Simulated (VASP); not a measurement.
Set up this calculation in VASP 6.6.1, as the native input.

* Task: single point
* Functional: PBE
* Potentials or basis: VASP PAW PBE potentials, release 64 (Cu, W_sv)
* Cutoff: 520 eV
* k mesh: 6 × 6 × 4
* Occupations: gaussian, width 0.1 eV
* Spin: no spin polarisation
* Dipole correction: no
* Further INCAR settings: ALGO = Normal; EDIFF = 1e-06; NBANDS = 34

The structure of CuW3 lies in POSCAR:

```
CuW3
1.0
    4.1143762744      0.0000000000      0.0000000000
   -2.0571881372      3.5631543744      0.0000000000
    0.0000000000      0.0000000000      4.3422972044
Cu W
1 3
Direct
    0.0000000000      0.0000000000      0.0000000000
    0.0000000000      0.0000000000      0.5000000000
    0.3333333333      0.6666666667      0.0000000000
    0.6666666667      0.3333333333      0.0000000000
```

The cell was built by a generator and needn't be a form met in nature.

One way to write it, as run:

INCAR

```
PREC = Accurate
ENCUT = 520
EDIFF = 1E-6
ISMEAR = 0
SIGMA = 0.1
LREAL = False
LASPH = True
NELM = 100
ALGO = Normal
ISIF = 2
LWAVE = False
LCHARG = False
GGA = PE
NBANDS = 34
```

KPOINTS

```
regular mesh
0
Gamma
  6 6 4
```

Potentials or basis: VASP PAW PBE potentials, release 64 (Cu, W_sv).

Command:

```console
$ cat potpaw_PBE.64/Cu/POTCAR potpaw_PBE.64/W_sv/POTCAR > POTCAR
$ mpirun -np 1 vasp_std > vasp.out
```

Results of the run:

* Pressure: 54.8 GPa
* Band gap on the k mesh: none (metal or under the smearing width)

Caveat: the k mesh is coarse (spacing up to 0.36 Å⁻¹), so the values aren't converged; the pressure on the cell as given is tens of GPa.

Run time: 25 s on 1 thread of Intel(R) Xeon(R) Platinum 8488C (Sapphire Rapids) (shared host), peak memory 0.19 GiB.
